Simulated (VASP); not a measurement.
The cell holds one Y (hcp) (1 0 -1 0) slab, with vacuum along c, ions free to move until forces fall under 0.03 eV/Å, no reconstruction beyond this cell, dipole correction on.

Given:

```yaml
crystal:
  lattice:
    - [3.65693, 0.00000, 0.00000]
    - [0.00000, 5.64382, 0.00000]
    - [0.00000, 0.00000, 30.86343]
  atoms:
    - { symbol: Y, position: [0.50000, 0.50000, 0.31579] }
    - { symbol: Y, position: [0.00000, 0.00000, 0.27925] }
    - { symbol: Y, position: [0.00000, 0.50000, 0.41444] }
    - { symbol: Y, position: [0.50000, 0.00000, 0.37729] }
    - { symbol: Y, position: [0.50000, 0.50000, 0.51787] }
    - { symbol: Y, position: [0.00000, 0.00000, 0.48213] }
    - { symbol: Y, position: [0.00000, 0.50000, 0.62271] }
    - { symbol: Y, position: [0.50000, 0.00000, 0.58556] }
    - { symbol: Y, position: [0.50000, 0.50000, 0.72075] }
    - { symbol: Y, position: [0.00000, 0.00000, 0.68421] }
```

All values below come from PBE GGA, VASP's PBE PAW potentials (set 64) (plane waves; VASP 6.6.1). Settings: 400 eV cut-off, 8×5×1 Γ-centred mesh, first-order Methfessel-Paxton smearing of 0.10 eV, potentials Y_sv.

Slab and bulk use different k-meshes, so the surface energy is good to a few per cent at best.

Question: Predict its surface energy, work function, band gap (on the k-mesh).

Answer: 
The surface energy comes out as 0.98 J/m^2. The work function is 3.29 eV and the band gap (on the k-mesh) is none (metal, semimetal or under 0.01 eV).

The cell is a thin slab with vacuum, built from Y (hcp): (100) face.
